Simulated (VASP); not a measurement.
Here is the system:

```
CELL_PARAMETERS angstrom
      1.24514    -2.15665     0.00000
      1.24514     2.15665     0.00000
      0.00000     0.00000     4.02320
ATOMIC_POSITIONS crystal
  Co 0.33333 0.66667 0.25000
  Co 0.66667 0.33333 0.75000
```
Starting moments (μB, in the order of the record's atoms Co Co): 1.6 1.6.

Calculation: PBE GGA, VASP's PBE PAW potentials (set 64) (plane waves; VASP). Run with 480 eV cut-off, 24×24×12 Γ-centred mesh, first-order Methfessel-Paxton smearing of 0.10 eV, potentials Co.

Each row applies one change to this cell, which was relaxed at other settings and keeps the small stress of the first row; at a fixed cut-off the stress holds a Pulay part, so it need not integrate to ΔE exactly. Stress is in GPa, positive when the cell is compressed.

```
change                                    ΔE (meV/atom)     σxx     σyy    σzz  largest shear component, with its sign (GPa)  largest force (eV/Å)  moment (μB)
----------------------------------------  -------------  ------  ------  -----  --------------------------------------------  --------------------  -----------
none                                                0.0    0.53    0.53   0.34                                          0.00                 0.000         3.22
biaxial strain of +0.5 % in the xy plane            0.5   -2.07   -2.07  -0.79                                          0.00                 0.000         3.23
biaxial strain of -0.5 % in the xy plane            1.3    3.26    3.26   1.51                                          0.00                 0.000         3.21
biaxial strain of +1.0 % in the xy plane            2.7   -4.52   -4.52  -1.89                                          0.00                 0.000         3.24
biaxial strain of -1.0 % in the xy plane            4.5    6.11    6.11   2.71                                          0.00                 0.000         3.19
biaxial strain of +1.5 % in the xy plane            6.6   -6.84   -6.84  -2.95                                          0.00                 0.000         3.24
biaxial strain of -1.5 % in the xy plane            9.6    9.07    9.07   3.94                                          0.00                 0.000         3.17
biaxial strain of +2.0 % in the xy plane           12.0   -9.00   -9.00  -3.95                                          0.00                 0.000         3.25
biaxial strain of -2.0 % in the xy plane           16.6   12.19   12.19   5.21                                          0.00                 0.000         3.15
biaxial strain of +2.5 % in the xy plane           18.8  -11.05  -11.05  -4.92                                          0.00                 0.000         3.25
biaxial strain of -2.5 % in the xy plane              ?       ?       ?      ?                                             ?                     ?            ?
biaxial strain of +3.0 % in the xy plane           27.1  -12.96  -12.96  -5.86                                          0.00                 0.000         3.26
biaxial strain of -3.0 % in the xy plane              ?       ?       ?      ?                                             ?                     ?            ?
```

Problem. What belongs in the gaps?

Solution. 
- biaxial strain of -2.5 % in the xy plane, ΔE (meV/atom): 25.8
- biaxial strain of -2.5 % in the xy plane, σxx: 15.54
- biaxial strain of -2.5 % in the xy plane, σyy: 15.54
- biaxial strain of -2.5 % in the xy plane, σzz: 6.54
- biaxial strain of -2.5 % in the xy plane, largest shear component, with its sign (GPa): 0.00
- biaxial strain of -2.5 % in the xy plane, largest force (eV/Å): 0.000
- biaxial strain of -2.5 % in the xy plane, moment (μB): 3.13
- biaxial strain of -3.0 % in the xy plane, ΔE (meV/atom): 37.1
- biaxial strain of -3.0 % in the xy plane, σxx: 19.16
- biaxial strain of -3.0 % in the xy plane, σyy: 19.16
- biaxial strain of -3.0 % in the xy plane, σzz: 7.94
- biaxial strain of -3.0 % in the xy plane, largest shear component, with its sign (GPa): 0.00
- biaxial strain of -3.0 % in the xy plane, largest force (eV/Å): 0.000
- biaxial strain of -3.0 % in the xy plane, moment (μB): 3.11

Failed runs are left out, and for metals the shear rows, which the mesh's noise covers.

The compound is Co in the hcp structure. The spin order is the one that the start imposed; others were not tried in this run.
